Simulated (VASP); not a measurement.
A convergence study with VASP on ZrB$_{2}$ (space group no. 191 when undisturbed): a few settings are varied, all else stays as given below, so the limit is that of these other settings. One atom is moved off its site, so that forces are finite.

```
ZrB2
1.0
    1.59292    -2.75903     0.00000
    1.59292     2.75903     0.00000
    0.00000     0.00000     3.54765
Zr B
1 2
Direct
  0.00000   0.00000   0.01409
  0.33333   0.66667   0.50000
  0.66667   0.33333   0.50000
```

All values below come from PBE GGA, VASP's PBE PAW potentials (set 64) (plane waves; VASP). The last row used: 400 eV cut-off, 17×17×13 Γ-centred mesh shifted by (0.5, 0.5, 0.5), Fermi-Dirac smearing of 0.10 eV, potentials Zr_sv B.

```csv
setting,E (eV/atom),pressure (GPa),largest force (eV/Å),irreducible k-points
2×2×2 mesh,-8.4241,-2.39,0.759,2
3×3×2 mesh,-8.3173,-1.99,0.664,4
3×3×3 mesh,-8.2862,-1.64,0.711,8
4×4×3 mesh,-8.3226,-2.38,0.708,12
5×5×4 mesh,-8.3273,-2.34,0.693,18
6×6×5 mesh,-8.3167,-2.14,0.685,36
7×7×5 mesh,-8.3177,-2.16,0.679,48
8×8×6 mesh,-8.3183,-2.20,0.686,60
8×8×7 mesh,-8.3183,-2.19,0.685,80
9×9×7 mesh,-8.3189,-2.21,0.686,100
10×10×8 mesh,-8.3189,-2.21,0.683,120
11×11×9 mesh,-8.3182,-2.20,0.682,180
13×13×10 mesh,-8.3183,-2.20,0.682,245
14×14×11 mesh,?,-2.20,0.683,336
15×15×12 mesh,-8.3186,-2.20,0.683,384
17×17×13 mesh,-8.3186,-2.20,0.682,567
```

Question: What belongs in the gaps?

Answer: 
- 14×14×11 mesh, E (eV/atom): -8.3187

Left out are rungs that failed or repeat a setting and relaxations that didn't move; long series are thinned to 24 rows.

The structure is a typed ZrB2 crystal (space group no. 191). The cell was not relaxed at this level, it is distorted from the ideal structure.
